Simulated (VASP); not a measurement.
# Li16B (a cell with a defect) in VASP: further runs, part 2 of 3

VASP 6.6.1. The steps go on from the part before.

### Step 3. Single point, PBE

INCAR reads:

```
SYSTEM = Li16B
ALGO     = Fast           ! electronic algorithm
EDIFF    = 1E-6           ! SCF threshold, eV
ENCUT    = 520            ! plane-wave cutoff, eV
GGA      = PE             ! functional
ISIF     = 2              ! what is computed and relaxed
ISMEAR   = -1             ! smearing method
LASPH    = .TRUE.         ! aspherical terms in the spheres
LCHARG   = .TRUE.         ! write CHGCAR
LELF     = .TRUE.         ! ELF
LREAL    = Auto         
LVHAR    = .TRUE.       
LWAVE    = .FALSE.        ! write WAVECAR
NBANDS   = 40             ! bands
NELM     = 100            ! most SCF steps
PREC     = Accurate       ! precision mode
SIGMA    = 0.15           ! smearing width, eV
```

KPOINTS reads:

```
k-points
0
G
  2 2 2
  0 0 0
```

POSCAR reads:

```
Li16B
1.0
    6.9800000000      0.0000000000      0.0000000000
    0.0000000000      6.9800000000      0.0000000000
    0.0000000000      0.0000000000      6.9800000000
Li B
16 1
Direct
   -0.2416189112     -0.3715042980      0.5577363897
    0.3156590258      0.1061604585     -0.0433094556
   -0.0975787966      0.5907449857      0.1404297994
    0.2682951289     -0.1466045845      0.5762607450
    0.5247134670      0.1370487106      0.4359025788
    0.3875931232      0.6038968481     -0.0208022923
    0.8051146132      0.1290687679      0.6004297994
    0.6831088825      0.0302578797      0.0419770774
   -0.4636819484      0.4481805158      0.3009885387
    0.2047134670      0.8882808023      0.1810315186
    0.2578223496      0.3147851003      0.6260744986
    1.0955014327      0.2217908309      0.3335530086
    0.5359742120      0.8472636103     -0.2783954155
    0.6531948424      0.3772349570      0.7965186246
   -0.0087822350      1.1183667622      0.8583954155
    1.0167335244      0.5083381089      0.8037965616
    0.1644699140      0.3747564470      0.0530229226
```

Potentials or basis: VASP PAW PBE potentials, release 64 (Li_sv, B).

Run with:

```bash
$ cat potpaw_PBE.64/Li_sv/POTCAR potpaw_PBE.64/B/POTCAR > POTCAR
$ mpirun -np 1 vasp_std > vasp.out
```

OUTCAR:

```text
SYSTEM = Li16B
   EDIFF = 1E-6
   ENCUT = 520
   GGA = PE
   ISIF = 2
   ISMEAR = -1
   LASPH = .TRUE.
   LREAL = Auto
   NELM = 100
   PREC = Accurate

 ion  position               nearest neighbor table
   1  0.758  0.628  0.558-  13 2.46  14 2.53
   2  0.316  0.106  0.957-  17 2.25  10 2.32  15 2.37
   3  0.902  0.591  0.140-  16 2.55
   4  0.268  0.853  0.576-  13 2.13
   5  0.525  0.137  0.436-   7 2.27   9 2.37  11 2.60
   6  0.388  0.604  0.979-  17 2.29
   7  0.805  0.129  0.600-  15 2.22   5 2.27  14 2.45
   8  0.683  0.030  0.042-  15 2.58
   9  0.536  0.448  0.301-   5 2.37
  10  0.205  0.888  0.181-   2 2.32
  11  0.258  0.315  0.626-  12 2.42  16 2.49   5 2.60
  12  0.096  0.222  0.334-  17 2.28  11 2.42
  13  0.536  0.847  0.722-   4 2.13   1 2.46
  14  0.653  0.377  0.797-   7 2.45   1 2.53
  15  0.991  0.118  0.858-   7 2.22   2 2.37   8 2.58
  16  0.017  0.508  0.804-  17 2.23  11 2.49   3 2.55
  17  0.164  0.375  0.053-  16 2.23   2 2.25  12 2.28   6 2.29

  LATTYP: Found a simple cubic cell.
 ALAT       =     6.9800000000

  Lattice vectors:

 A1 = (   6.9800000000,   0.0000000000,   0.0000000000)
 A2 = (   0.0000000000,   6.9800000000,   0.0000000000)
 A3 = (   0.0000000000,   0.0000000000,   6.9800000000)

Analysis of symmetry for initial positions (statically):
=====================================================================
 Subroutine PRICEL returns:
 Original cell was already a primitive cell.

 Routine SETGRP: Setting up the symmetry group for a
 simple cubic supercell.

 Subroutine GETGRP returns: Found  1 space group operations
 (whereof  1 operations were pure point group operations)
 out of a pool of 48 trial point group operations.

The static configuration has the point symmetry C_1 .

Analysis of symmetry for dynamics (positions and initial velocities):
=====================================================================
 Subroutine PRICEL returns:
 Original cell was already a primitive cell.

 Routine SETGRP: Setting up the symmetry group for a
 simple cubic supercell.

 Subroutine GETGRP returns: Found  1 space group operations
 (whereof  1 operations were pure point group operations)
 out of a pool of 48 trial point group operations.

The dynamic configuration has the point symmetry C_1 .

 Subroutine INISYM returns: Found  1 space group operations
 (whereof  1 operations are pure point group operations),
 and found     1 'primitive' translations

----------------------------------------------------------------------------------------

                                     Primitive cell

  volume of cell :     340.0684

  direct lattice vectors                    reciprocal lattice vectors
     6.980000000  0.000000000  0.000000000     0.143266476  0.000000000  0.000000000
     0.000000000  6.980000000  0.000000000     0.000000000  0.143266476  0.000000000
     0.000000000  0.000000000  6.980000000     0.000000000  0.000000000  0.143266476
[... 66 lines left out ...]

 Found      8 irreducible k-points:

 Following reciprocal coordinates:
            Coordinates               Weight
  0.000000  0.000000  0.000000      1.000000
  0.500000  0.000000  0.000000      1.000000
  0.000000  0.500000  0.000000      1.000000
  0.000000  0.000000  0.500000      1.000000
  0.500000  0.500000  0.000000      1.000000
  0.000000  0.500000  0.500000      1.000000
  0.500000  0.000000  0.500000      1.000000
  0.500000  0.500000  0.500000      1.000000
   k-points           NKPTS =      8   k-points in BZ     NKDIM =      8   number of bands    NBANDS=     40
   number of dos      NEDOS =    301   number of ions     NIONS =     17
   total plane-waves  NPLWV = 157464
   dimension x,y,z NGX =    54 NGY =   54 NGZ =   54
   dimension x,y,z NGXF=   108 NGYF=  108 NGZF=  108
   ions per type =              16   1
   NGX,Y,Z   is equivalent  to a cutoff of  12.86, 12.86, 12.86 a.u.
   NGXF,Y,Z  is equivalent  to a cutoff of  25.72, 25.72, 25.72 a.u.
 SYSTEM =  Li16B
   PREC   = accura    normal or accurate (medium, high low for compatibility)
   ISTART =      0    job   : 0-new  1-cont  2-samecut
   ICHARG =      2    charge: 1-file 2-atom 10-const
   ISPIN  =      1    spin polarized calculation?
   LNONCOLLINEAR =      F non collinear calculations
   LSORBIT =      F    spin-orbit coupling
   LASPH  =      T    aspherical Exc in radial PAW
   ENCUT  =  520.0 eV  38.22 Ry    6.18 a.u.  12.98 12.98 12.98*2*pi/ulx,y,z
   NELM   =    100;   NELMIN=  2; NELMDL= -5     # of ELM steps
   EDIFF  = 0.1E-05   stopping-criterion for ELM
   LREAL  =      T    real-space projection
   EDIFFG = 0.1E-04   stopping-criterion for IOM
   NSW    =      0    number of steps for IOM
   IBRION =     -1    ionic relax: 0-MD 1-quasi-New 2-CG
   NFREE  =      0    steps in history (QN), initial steepest desc. (CG)
   ISIF   =      2    stress and relaxation
   ISYM   =      2    0-nonsym 1-usesym 2-fastsym
   POTIM  = 0.5000    time-step for ionic-motion
   TEBEG  =    0.0;   TEEND  =   0.0 temperature during run
   PSTRESS=    0.0 pullay stress
   NELECT =      51.0000    total number of electrons
   NUPDOWN=      -1.0000    fix difference up-down
   EMIN   =  10.00;   EMAX   =-10.00  energy-range for DOS
   EFERMI =   0.00;   METHOD = LEGACY
   ISMEAR =    -1;   SIGMA  =   0.15  broadening in eV -4-tet -1-fermi 0-gaus
   EFERMI_NEDOS =   21; number of points for ismear=-14 and -15
   IALGO  =     68    algorithm
   IMIX   =      4    mixing-type and parameters
     AMIX     =   0.40;   BMIX     =  1.00
     AMIX_MAG =   1.60;   BMIX_MAG =  1.00
  volume/ion in A,a.u.               =      20.00       134.99
  Fermi-wavevector in a.u.,A,eV,Ry     =   0.869780  1.643646 10.293044  0.756517
  Thomas-Fermi vector in A             =   1.988651
   LORBIT       =      0    0 simple, 1 ext, 2 COOP (PROOUT), +10 PAW based schemes
   GGA     = PE    functional components
   LHFCALC =     F    Hartree Fock is set to
   AEXX    =    0.0000 exact exchange contribution
   IVDW    =     0    specifies the selected vdW correction
   LEPSILON=     F    determine dielectric tensor
   LRPA    =     F    only Hartree local field effects (RPA)
 non-spin polarized calculation
 RMM-DIIS sequential band-by-band and
  energy-cutoff  :      520.00
  volume of cell :      340.07
 maximum number of plane-waves:      9124
 NGX is ok and might be reduce to    54
   NGX = 25   NGY = 25   NGZ = 25

 number of electron      50.9999987 magnetization

 Free energy of the ion-electron system (eV)
  ---------------------------------------------------
  ext. energy  EPLUGINS =         0.00000000
  ---------------------------------------------------
  free energy    TOTEN  =       -31.71700301 eV

  energy without entropy =      -31.25185043  energy(sigma->0) =      -31.48442672

 E-fermi :   0.5232     XC(G=0):  -7.0371

 val. band max:        0.5036743091   @ k =   0.0000   0.0000   0.0000
 cond. band min:       0.5767202291   @ k =   0.5000   0.5000   0.0000
 fundamental gap:      0.0730459200
 Fermi energy:         0.5232390523

 k-point     1 :       0.0000    0.0000    0.0000
  band No.  band energies     occupation
      1     -46.6709      2.00000
      2     -46.5525      2.00000
      3     -46.5020      2.00000
      4     -46.4952      2.00000
      5     -46.4765      2.00000
      6     -46.2900      2.00000
[... 309 lines left out ...]
     36       3.5010      0.00000
     37       3.6190      0.00000
 [bands above 37 left out]

------------------------ aborting loop because EDIFF is reached ----------------------------------------

  FORCE on cell =-STRESS in cart. coord.  units (eV):
  Direction    XX          YY          ZZ          XY          YZ          ZX
  --------------------------------------------------------------------------------------
  -------------------------------------------------------------------------------------
  Total        3.9664053     -3.0528647      3.4663633     -0.7217099     -2.1258936      0.1410871
  in kB       18.6870782    -14.3830794     16.3312112     -3.4002197    -10.0158044      0.6647091
  external PRESSURE =       6.8784034 kB  Pullay stress =       0.0000000 kB

 VOLUME and BASIS-vectors are now :
 -----------------------------------------------------------------------------
  energy-cutoff  :      520.00
  volume of cell :      340.07
      direct lattice vectors                 reciprocal lattice vectors
     6.980000000  0.000000000  0.000000000     0.143266476  0.000000000  0.000000000
     0.000000000  6.980000000  0.000000000     0.000000000  0.143266476  0.000000000
     0.000000000  0.000000000  6.980000000     0.000000000  0.000000000  0.143266476

 POSITION                                       TOTAL-FORCE (eV/Angst)
 -----------------------------------------------------------------------------------
      5.29350      4.38690      3.89300         0.366001      0.246639     -0.493631
      2.20330      0.74100      6.67770         0.792144      0.690665     -0.288969
      6.29890      4.12340      0.98020         0.108475     -0.165145      0.116130
      1.87270      5.95670      4.02230        -1.183838     -0.170437     -0.223351
      3.66250      0.95660      3.04260        -0.466795     -0.682364     -0.439252
      2.70540      4.21520      6.83480        -0.244651     -0.059272     -0.112101
[... 9 lines left out ...]
      0.11680      3.54820      5.61050         0.244335      0.446141      0.087163
      1.14800      2.61580      0.37010         0.041120     -0.282391     -0.102508
 -----------------------------------------------------------------------------------
    total drift:                                0.000256      0.000890     -0.001922

  FREE ENERGIE OF THE ION-ELECTRON SYSTEM (eV)
  ---------------------------------------------------
  free  energy   TOTEN  =       -31.7170030099 eV

  energy  without entropy=      -31.2518504344  energy(sigma->0) =      -31.48442672
```

Run time: 5.2 min. Hardware: 1 thread of AMD EPYC 9R45 (Zen 5), shared host; peak memory 0.4 GiB.

What came out:

```
Free energy            : -31.7170 eV
Largest force          : 1.217 eV/Å
Band gap on the k mesh : none (metal or under the smearing width)
```

Forces in eV/Å, atoms in the order of the input:
```
Li   0.366  0.247 -0.494
Li   0.792  0.691 -0.289
Li   0.108 -0.165  0.116
Li  -1.184 -0.170 -0.223
Li  -0.467 -0.682 -0.439
Li  -0.245 -0.059 -0.112
Li   0.423 -0.278 -0.707
Li   0.062 -0.212  0.483
Li  -0.493  0.379 -0.308
Li  -0.165 -0.511  0.304
Li   0.463  0.307  0.495
Li  -0.468  0.209 -0.522
Li   0.818  0.199  0.655
Li  -0.661 -0.091  0.408
Li   0.364 -0.025  0.647
Li   0.244  0.446  0.087
B    0.041 -0.282 -0.103
```

Levels at points of the mesh, in eV from the Fermi level:
| k point | band 24 | band 25 | band 26 | band 27 | band 28 | band 29 |
| --- | --- | --- | --- | --- | --- | --- |
| (0.00, 0.00, 0.00) | -0.36 | -0.10 | -0.02 | 0.16 | 0.44 | 0.94 |
| (0.50, 0.00, 0.00) | -0.60 | -0.58 | -0.43 | 0.46 | 0.67 | 1.01 |
| (0.00, 0.50, 0.00) | -0.54 | -0.35 | -0.13 | 0.29 | 0.55 | 0.60 |
| (0.00, 0.00, 0.50) | -0.62 | -0.60 | -0.39 | 0.28 | 0.57 | 0.82 |
| (0.50, 0.50, 0.00) | -0.38 | -0.24 | 0.05 | 0.20 | 0.37 | 1.01 |
| (0.00, 0.50, 0.50) | -0.52 | -0.25 | -0.09 | 0.20 | 0.49 | 1.00 |
| (0.50, 0.00, 0.50) | -0.44 | -0.30 | -0.06 | 0.25 | 0.70 | 0.80 |
| (0.50, 0.50, 0.50) | -1.32 | 0.37 | 0.51 | 0.68 | 1.15 | 1.84 |

Caveat: the k mesh is coarse (spacing up to 0.45 Å⁻¹), so the values aren't converged; the cutoff is under 1.25 times the usual one of these potentials, so pressure, stress and relaxed cells hold a basis-set (Pulay) error.

(Part 2 of 3 ends here.)
